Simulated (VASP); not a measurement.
A cell of PbF2 (fluorite) near equilibrium:

```
CELL_PARAMETERS angstrom
      0.00000     2.99706     2.99706
      2.99706     0.00000     2.99706
      2.99706     2.99706     0.00000
ATOMIC_POSITIONS crystal
  Pb 0.00000 0.00000 0.00000
  F  0.25000 0.25000 0.25000
  F  0.75000 0.75000 0.75000
```

The numbers are results of PBE GGA, VASP's PBE PAW potentials (set 64) (plane waves; VASP 6.6.1), not measurements.

Unless said otherwise, spin-orbit coupling is left out, though it shifts the bands of the heavy elements here.

| run | ΔE (meV/atom) | σxx | σyy | σzz | largest shear component, with its sign (GPa) | largest force (eV/Å) | gap (eV) |
|---|---|---|---|---|---|---|---|
| as it is | 0.0 | -0.02 | -0.02 | -0.02 | 0.00 | 0.000 | 4.43 |
| after one change | 2.1 | 0.04 | 0.04 | 0.09 | -0.50 | 0.172 | 4.36 |
Stress is in GPa, positive when the cell is compressed; gaps are those on the k-mesh, and 0.00 means metallic.

Problem. What was changed between the two runs?
A) atom 3 (F) moved by 0.200 Å along y
B) biaxial strain of -4.0 % in the xz plane
C) isotropic strain of -1.0 %
D) atom 2 (F) moved by 0.075 Å along z

Solution. D, atom 2 (F) moved by 0.075 Å along z

The compound is PbF2 in the fluorite structure, the β form.
